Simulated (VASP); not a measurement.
Computed with LDA (Ceperley-Alder, Perdew-Zunger), VASP's LDA PAW potentials (set 64) (plane waves; VASP 6.6.1).

The input files of a VASP run:

**KPOINTS**
```
kpoints
0
G
 6 6 6
0.5 0.5 0.5
```

INCAR:
```
SYSTEM=GeS
PREC=Accurate; ENCUT=180; LREAL=.FALSE.
LASPH=.TRUE.
EDIFF=1E-04; NELM=100; ALGO=Normal
LMAXMIX=4
ISMEAR=-1; SIGMA=0.05
ISIF=2
LWAVE=.FALSE.; LCHARG=.FALSE.
```

### POSCAR
```
GeS
1
   10.8594490000     0.0000000000     0.0000000000
    0.0000000000     3.6294430000     0.0000000000
    0.0000000000     0.0000000000     4.5561490000
Ge S
4 4
Direct
  0.8722500000   0.2500000000   0.3668900000
  0.1277500000   0.7500000000   0.6331100000
  0.6277500000   0.7500000000   0.8668900000
  0.3722500000   0.2500000000   0.1331100000
  0.6548300000   0.2500000000   0.5147900000
  0.3451700000   0.7500000000   0.4852100000
  0.8451700000   0.7500000000   0.0147900000
  0.1548300000   0.2500000000   0.9852100000
```

POTCAR, in this order: Ge_d S (LDA.64 set). Program: vasp_std.

Output of the run:

File OUTCAR:
```
 ion  position               nearest neighbor table
   1  0.872  0.250  0.367-   7 2.44   7 2.44   5 2.46
   2  0.128  0.750  0.633-   8 2.44   8 2.44   6 2.46
   3  0.628  0.750  0.867-   5 2.44   5 2.44   7 2.46
   4  0.372  0.250  0.133-   6 2.44   6 2.44   8 2.46
   5  0.655  0.250  0.515-   3 2.44   3 2.44   1 2.46
   6  0.345  0.750  0.485-   4 2.44   4 2.44   2 2.46
   7  0.845  0.750  0.015-   1 2.44   1 2.44   3 2.46
   8  0.155  0.250  0.985-   2 2.44   2 2.44   4 2.46
  LATTYP: Found a simple orthorhombic cell.
 ALAT       =     3.6294430000
 B/A-ratio  =     1.2553300878
 C/A-ratio  =     2.9920428562
 Subroutine PRICEL returns:
 Original cell was already a primitive cell.
 Subroutine GETGRP returns: Found  8 space group operations
The static configuration has the point symmetry S_2 .
 The point group associated with its full space group is D_2h.
The dynamic configuration has the point symmetry S_2 .
 Subroutine INISYM returns: Found  8 space group operations
 Subroutine IBZKPT returns following result:
 Found     27 irreducible k-points:

 Following reciprocal coordinates:
            Coordinates               Weight
  0.083333  0.083333  0.083333      8.000000
  0.250000  0.083333  0.083333      8.000000
  0.416667  0.083333  0.083333      8.000000
  0.083333  0.250000  0.083333      8.000000
  0.250000  0.250000  0.083333      8.000000
  0.416667  0.250000  0.083333      8.000000
  0.083333  0.416667  0.083333      8.000000
  0.250000  0.416667  0.083333      8.000000
  0.416667  0.416667  0.083333      8.000000
  0.083333  0.083333  0.250000      8.000000
  0.250000  0.083333  0.250000      8.000000
  0.416667  0.083333  0.250000      8.000000
  0.083333  0.250000  0.250000      8.000000
  0.250000  0.250000  0.250000      8.000000
  0.416667  0.250000  0.250000      8.000000
...
```

File OSZICAR:
```
       N       E                     dE             d eps       ncg     rms          rms(c)
DAV:   1     0.507489949729E+03    0.50749E+03   -0.24096E+04  2680   0.115E+03
DAV:   2     0.322883092691E+02   -0.47520E+03   -0.45725E+03  2816   0.332E+02
DAV:   3    -0.220293958241E+02   -0.54318E+02   -0.52526E+02  3176   0.979E+01
DAV:   4    -0.236300528061E+02   -0.16007E+01   -0.15922E+01  3000   0.168E+01
DAV:   5    -0.236600175118E+02   -0.29965E-01   -0.29951E-01  2968   0.215E+00    0.233E+01
DAV:   6    -0.210511811776E+02    0.26088E+01   -0.57882E+00  3336   0.173E+01    0.142E+01
DAV:   7    -0.208433451985E+02    0.20784E+00   -0.25585E+00  2920   0.106E+01    0.180E+00
DAV:   8    -0.208034754976E+02    0.39870E-01   -0.25554E-01  3112   0.306E+00    0.749E-01
DAV:   9    -0.207977144512E+02    0.57610E-02   -0.24763E-02  2912   0.848E-01    0.199E-01
DAV:  10    -0.207974067683E+02    0.30768E-03   -0.27081E-03  3096   0.259E-01    0.105E-01
DAV:  11    -0.207974026894E+02    0.40790E-05   -0.14487E-04  1808   0.673E-02
   1 F= -.20797403E+02 E0= -.20797402E+02  d E =-.803648E-06
```

**OUTCAR**
```
------------------------ aborting loop because EDIFF is reached ----------------------------------------
  FORCE on cell =-STRESS in cart. coord.  units (eV):
  Direction    XX          YY          ZZ          XY          YZ          ZX
  --------------------------------------------------------------------------------------
  Total     -192.8264974   -192.4364774   -192.3786169      0.0000000     -0.0000000      0.0000000
  in kB    -1720.4086055  -1716.9288263  -1716.4125917      0.0000000     -0.0000000      0.0000000
  external PRESSURE =   -1717.9166745 kB  Pullay stress =       0.0000000 kB
  volume of cell :      179.57
      direct lattice vectors                 reciprocal lattice vectors
    10.859449000  0.000000000  0.000000000     0.092085703  0.000000000  0.000000000
     0.000000000  3.629443000  0.000000000     0.000000000  0.275524371  0.000000000
     0.000000000  0.000000000  4.556149000     0.000000000  0.000000000  0.219483603
  FREE ENERGIE OF THE ION-ELECTRON SYSTEM (eV)
  ---------------------------------------------------
  free  energy   TOTEN  =       -20.7974026894 eV

  energy  without entropy=      -20.7974018857  energy(sigma->0) =      -20.79740229
```
(Selected blocks of OUTCAR.)

At this cut-off the stress carries a Pulay error, which pulls relaxed volumes low.

The structure comes from a computed database's GeS entry, a phase known from measurement. The cell was not relaxed at this level. The run is one of a series of settings (EDIFF = 1E-04, ENCUT = 180, KPOINTS 6×6×6 Γ-centred mesh shifted by (0.5, 0.5, 0.5) against the base run), some of them coarse on purpose.
